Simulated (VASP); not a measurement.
# AlInGaBSb4 (P1) in VASP: notebook

AlInGaBSb4 is run at these levels: PBEsol; tasks: single point.

All numbers are computed with VASP 6.6.1; they aren't measurements. Logs are shortened: lines on timing, memory, paths and dates and some standing lists are left out, and cuts for length are marked.

**1. The cell of the first run**

The typed cell holds 16 atoms: a = 8.466 Å, b = 8.438 Å, c = 8.373 Å, α = 61.30°, β = 61.38°, γ = 61.21°.

**2. Single point, PBEsol**

Contents of INCAR:

```
SYSTEM = AlInGaBSb4
PREC     = Accurate       ! precision mode
ENCUT    = 520            ! plane-wave cutoff, eV
EDIFF    = 1E-7           ! SCF threshold, eV
ISMEAR   = 0              ! smearing method
SIGMA    = 0.1            ! smearing width, eV
LREAL    = Auto         
LASPH    = .True.         ! aspherical terms in the spheres
NELM     = 60             ! most SCF steps
ALGO     = Normal         ! electronic algorithm
ISIF     = 2              ! what is computed and relaxed
LWAVE    = .False.        ! write WAVECAR
LCHARG   = .False.        ! write CHGCAR
GGA      = PS             ! functional
NBANDS   = 66             ! bands
ISYM     = 0
```

Contents of KPOINTS:

```
Automatic mesh
0
Gamma
  2 2 2
  0.5 0.5 0.5
```

Contents of POSCAR:

```
AlInGaBSb4
1.0
   -6.0046295158      5.9667284899     -0.1385925935
   -5.9854634097     -0.1194264875      5.9457648131
    0.0930072731      5.9211431695      5.9193455988
B Al Ga In Sb
2 2 2 2 8
Direct
    1.0018480963      0.5023944900      0.0021218473
    0.0005559767      0.5036583060      0.4985679262
    0.0044059710      0.9986403284      0.5002405703
    0.5055076489      1.0062976514      0.5017696486
   -0.0035782110      0.9996919620      1.0013571908
    0.4989402413      0.4964897894      1.0000450075
    0.5020152487      1.0026238312      0.9948702774
    0.5054380432      0.4982923745      0.4948742077
    0.8870085547      0.8431255086      0.3842712257
    0.3710646266      0.8845365404      0.3830146784
    0.9033805362      0.3885398911      0.3545899710
    0.8946735256      0.8365663552      0.8815085916
    0.3339150074      0.3843754268      0.3799979561
    0.3652096060      0.8661590736      0.8721990254
    0.8899041918      0.3907823022      0.8599955749
    0.3311324274      0.3937756120      0.8886068179
```

Potentials or basis: VASP PAW PBE potentials, release 64 (B, Al, Ga_d, In_d, Sb).

Run with:

```bash
cat potpaw_PBE.64/B/POTCAR potpaw_PBE.64/Al/POTCAR potpaw_PBE.64/Ga_d/POTCAR potpaw_PBE.64/In_d/POTCAR potpaw_PBE.64/Sb/POTCAR > POTCAR
mpirun -np 1 vasp_std > vasp.out
```

OUTCAR:

```text
SYSTEM = AlInGaBSb4
   PREC = Accurate
   ENCUT = 520
   EDIFF = 1E-7
   ISMEAR = 0
   LREAL = Auto
   LASPH = .True.
   NELM = 60
   ISIF = 2
   GGA = PS
   ISYM = 0

 ion  position               nearest neighbor table
   1  0.002  0.502  0.002-  16 2.31  12 2.34  11 2.45  15 2.49
   2  0.001  0.504  0.499-  13 2.35   9 2.37  11 2.43  15 2.51
   3  0.004  0.999  0.500-  10 2.58   9 2.66  12 2.67  11 2.73
   4  0.506  0.006  0.502-  10 2.56  14 2.59  13 2.68   9 2.70
   5  0.996  1.000  0.001-  14 2.60  12 2.63   9 2.67  15 2.74
   6  0.499  0.496  0.000-  14 2.59  16 2.62  13 2.66  15 2.75
   7  0.502  0.003  0.995-  14 2.70  10 2.70  16 2.76  12 2.77
   8  0.505  0.498  0.495-  10 2.70  13 2.74  16 2.76  11 2.80
   9  0.887  0.843  0.384-   2 2.37   3 2.66   5 2.67   4 2.70
  10  0.371  0.885  0.383-   4 2.56   3 2.58   7 2.70   8 2.70
  11  0.903  0.389  0.355-   2 2.43   1 2.45   3 2.73   8 2.80  13 3.73
  12  0.895  0.837  0.882-   1 2.34   5 2.63   3 2.67   7 2.77  16 3.78
  13  0.334  0.384  0.380-   2 2.35   6 2.66   4 2.68   8 2.74  11 3.73
  14  0.365  0.866  0.872-   6 2.59   4 2.59   5 2.60   7 2.70
  15  0.890  0.391  0.860-   1 2.49   2 2.51   5 2.74   6 2.75
  16  0.331  0.394  0.889-   1 2.31   6 2.62   7 2.76   8 2.76  12 3.78

IMPORTANT INFORMATION: All symmetrisations will be switched off!
NOSYMM: (Re-)initialisation of all symmetry stuff for point group C_1.

----------------------------------------------------------------------------------------

                                     Primitive cell

  volume of cell :     435.2534

  direct lattice vectors                    reciprocal lattice vectors
    -6.004629516  5.966728490 -0.138592593    -0.082509754  0.082671441 -0.081400118
    -5.985463410 -0.119426487  5.945764813    -0.083031527 -0.081631957  0.082961374
     0.093007273  5.921143169  5.919345599     0.081470271  0.083931925  0.083700085

  length of vectors
     8.466205313  8.437544319  8.373006575     0.142367152  0.142970628  0.143832115

  position of ions in fractional coordinates (direct lattice)
     0.001848096  0.502394490  0.002121847
     0.000555977  0.503658306  0.498567926
     0.004405971  0.998640328  0.500240570
     0.505507649  0.006297651  0.501769649
     0.996421789  0.999691962  0.001357191
     0.498940241  0.496489789  0.000045007
[... 8 lines left out ...]
     0.889904192  0.390782302  0.859995575
     0.331132427  0.393775612  0.888606818

  ion indices of the primitive-cell ions
   primitive index   ion index
                 1           1
                 2           2
                 3           3
[... 70 lines left out ...]
   ISIF   =      2    stress and relaxation
   ISYM   =      0    0-nonsym 1-usesym 2-fastsym
   POTIM  = 0.5000    time-step for ionic-motion
   TEBEG  =    0.0;   TEEND  =   0.0 temperature during run
   PSTRESS=    0.0 pullay stress
   NELECT =     104.0000    total number of electrons
   NUPDOWN=      -1.0000    fix difference up-down
   EMIN   =  10.00;   EMAX   =-10.00  energy-range for DOS
   EFERMI =   0.00;   METHOD = LEGACY
   ISMEAR =     0;   SIGMA  =   0.10  broadening in eV -4-tet -1-fermi 0-gaus
   EFERMI_NEDOS =   21; number of points for ismear=-14 and -15
   IALGO  =     38    algorithm
   IMIX   =      4    mixing-type and parameters
     AMIX     =   0.40;   BMIX     =  1.00
     AMIX_MAG =   1.60;   BMIX_MAG =  1.00
  volume/ion in A,a.u.               =      27.20       183.58
  Fermi-wavevector in a.u.,A,eV,Ry     =   1.015871  1.919718 14.041129  1.031994
  Thomas-Fermi vector in A             =   2.149182
   LORBIT       =      0    0 simple, 1 ext, 2 COOP (PROOUT), +10 PAW based schemes
   GGA     = PS    functional components
   LHFCALC =     F    Hartree Fock is set to
   AEXX    =    0.0000 exact exchange contribution
   IVDW    =     0    specifies the selected vdW correction
   LEPSILON=     F    determine dielectric tensor
   LRPA    =     F    only Hartree local field effects (RPA)
 non-spin polarized calculation
 Gauss-broadening in eV      SIGMA  =   0.10
  energy-cutoff  :      520.00
  volume of cell :      435.25
 maximum number of plane-waves:     11720
 NGX is ok and might be reduce to    64
   NGX = 31   NGY = 31   NGZ = 31

 number of electron     104.0000009 magnetization

 Free energy of the ion-electron system (eV)
  ---------------------------------------------------
  ext. energy  EPLUGINS =         0.00000000
  ---------------------------------------------------
  free energy    TOTEN  =       -68.69255242 eV

  energy without entropy =      -68.69000407  energy(sigma->0) =      -68.69127824

 E-fermi :   5.4612     XC(G=0):  -9.2540

 val. band max:        5.3061646205   @ k =   0.2500   0.2500   0.2500
 cond. band min:       5.6162756509   @ k =   0.2500   0.2500   0.2500
 fundamental gap:      0.3101110304
 Fermi energy:         5.4612202701

 k-point     1 :       0.2500    0.2500    0.2500
  band No.  band energies     occupation
      1      -9.5984      2.00000
      2      -9.5766      2.00000
      3      -9.5666      2.00000
      4      -9.5625      2.00000
      5      -9.5530      2.00000
      6      -9.5350      2.00000
[... 257 lines left out ...]
     63       8.7385      0.00000
     64       8.8270      0.00000
 [bands above 64 left out]

------------------------ aborting loop because EDIFF is reached ----------------------------------------

  FORCE on cell =-STRESS in cart. coord.  units (eV):
  Direction    XX          YY          ZZ          XY          YZ          ZX
  --------------------------------------------------------------------------------------
  -------------------------------------------------------------------------------------
  Total        0.5379377      0.5078051      0.4968649     -0.0544740     -0.0582765     -0.0150567
  in kB        1.9801605      1.8692417      1.8289705     -0.2005199     -0.2145172     -0.0554242
  external PRESSURE =       1.8927909 kB  Pullay stress =       0.0000000 kB

 VOLUME and BASIS-vectors are now :
 -----------------------------------------------------------------------------
  energy-cutoff  :      520.00
  volume of cell :      435.25
      direct lattice vectors                 reciprocal lattice vectors
    -6.004629516  5.966728490 -0.138592593    -0.082509754  0.082671441 -0.081400118
    -5.985463410 -0.119426487  5.945764813    -0.083031527 -0.081631957  0.082961374
     0.093007273  5.921143169  5.919345599     0.081470271  0.083931925  0.083700085

 POSITION                                       TOTAL-FORCE (eV/Angst)
 -----------------------------------------------------------------------------------
     -3.01796     -0.03641      2.99942         0.030720     -0.016847     -0.000470
     -2.97160      2.89526      5.94575         0.023434      0.003356      0.011042
     -5.95726      2.86902      8.89817         0.006377     -0.026137      0.014322
     -3.02641      5.98652      2.93753        -0.030366      0.015085      0.007339
    -11.96664      5.83402      5.81387         0.006195     -0.006907      0.021759
     -5.96767      2.91801      2.88313         0.008935      0.018708     -0.002262
[... 8 lines left out ...]
     -7.60257     10.35530      7.29078         0.003835     -0.001709     -0.002549
     -4.26261      7.19032      7.55538        -0.029544      0.015877     -0.031158
 -----------------------------------------------------------------------------------
    total drift:                               -0.013797     -0.006406     -0.027168

  FREE ENERGIE OF THE ION-ELECTRON SYSTEM (eV)
  ---------------------------------------------------
  free  energy   TOTEN  =       -68.6925524198 eV

  energy  without entropy=      -68.6900040677  energy(sigma->0) =      -68.69127824
```

OSZICAR:

```text
N       E                     dE             d eps       ncg     rms          rms(c)
DAV:   1     0.881245265546E+03    0.88125E+03   -0.40505E+04   544   0.158E+03
DAV:   2     0.671249411089E+02   -0.81412E+03   -0.78906E+03   576   0.394E+02
DAV:   3    -0.604077800030E+02   -0.12753E+03   -0.12173E+03   622   0.161E+02
DAV:   4    -0.699019359329E+02   -0.94942E+01   -0.93381E+01   672   0.420E+01
DAV:   5    -0.703024464644E+02   -0.40051E+00   -0.39927E+00   808   0.957E+00    0.113E+01
DAV:   6    -0.689213798915E+02    0.13811E+01   -0.25773E+00   720   0.895E+00    0.659E+00
DAV:   7    -0.687107944982E+02    0.21059E+00   -0.12826E+00   664   0.382E+00    0.235E+00
DAV:   8    -0.686909363143E+02    0.19858E-01   -0.17008E-01   760   0.178E+00    0.128E+00
DAV:   9    -0.686914129116E+02   -0.47660E-03   -0.25120E-02   608   0.717E-01    0.546E-01
DAV:  10    -0.686924247055E+02   -0.10118E-02   -0.55821E-03   704   0.361E-01    0.152E-01
DAV:  11    -0.686925136762E+02   -0.88971E-04   -0.49104E-04   728   0.197E-01    0.109E-01
DAV:  12    -0.686925424236E+02   -0.28747E-04   -0.28273E-04   704   0.861E-02    0.372E-02
DAV:  13    -0.686925503830E+02   -0.79594E-05   -0.48196E-05   672   0.429E-02    0.136E-02
DAV:  14    -0.686925523818E+02   -0.19988E-05   -0.70132E-06   696   0.163E-02    0.579E-03
DAV:  15    -0.686925525187E+02   -0.13690E-06   -0.10674E-06   712   0.661E-03    0.243E-03
DAV:  16    -0.686925524198E+02    0.98878E-07   -0.40062E-07   560   0.369E-03
   1 F= -.68692552E+02 E0= -.68691278E+02  d E =-.254835E-02
```

stdout:

```text
POSCAR found type information on POSCAR B AlGaInSb
 POSCAR found :  5 types and      16 ions
 scaLAPACK will be used
 -----------------------------------------------------------------------------
|                                                                             |
|                                                                             |
|     You enforced a specific xc type in the INCAR file but a different       |
|     I HOPE YOU KNOW WHAT YOU ARE DOING!                                     |
|                                                                             |
 -----------------------------------------------------------------------------

 LDA part: xc-table for (Slater+PW92), standard interpolation
 POSCAR, INCAR and KPOINTS ok, starting setup
 FFT: planning ... GRIDC
 FFT: planning ... GRID_SOFT
 FFT: planning ... GRID
 WAVECAR not read
 entering main loop
```

Run time: 2.8 min. Hardware: 1 thread of AMD EPYC 9R45 (Zen 5), shared host; peak memory 0.57 GiB.

Results:

| Quantity | Value |
| --- | --- |
| Free energy | -68.6926 eV |
| Pressure | 0.2 GPa |
| Largest force | 0.046 eV/Å |
| Band gap on the k mesh | 0.31 eV |

Forces in eV/Å, atoms in the order of the input:
```
B    0.031 -0.017  0.000
B    0.023  0.003  0.011
Al   0.006 -0.026  0.014
Al  -0.030  0.015  0.007
Ga   0.006 -0.007  0.022
Ga   0.009  0.019 -0.002
In  -0.014  0.004 -0.004
In  -0.008  0.001 -0.010
Sb  -0.005 -0.016 -0.007
Sb   0.000  0.004 -0.034
Sb   0.017 -0.012  0.001
Sb   0.002 -0.013  0.029
Sb  -0.022  0.012 -0.010
Sb   0.011  0.019  0.017
Sb   0.004 -0.002 -0.003
Sb  -0.030  0.016 -0.031
```

Caveat: the PAW data sets were made with another functional, which shifts forces and pressure a little; spin-orbit coupling is left out, which moves the levels of the heavy elements; a shifted mesh leaves out Γ, where band edges can lie.

(Continued in part 2 of 2.)
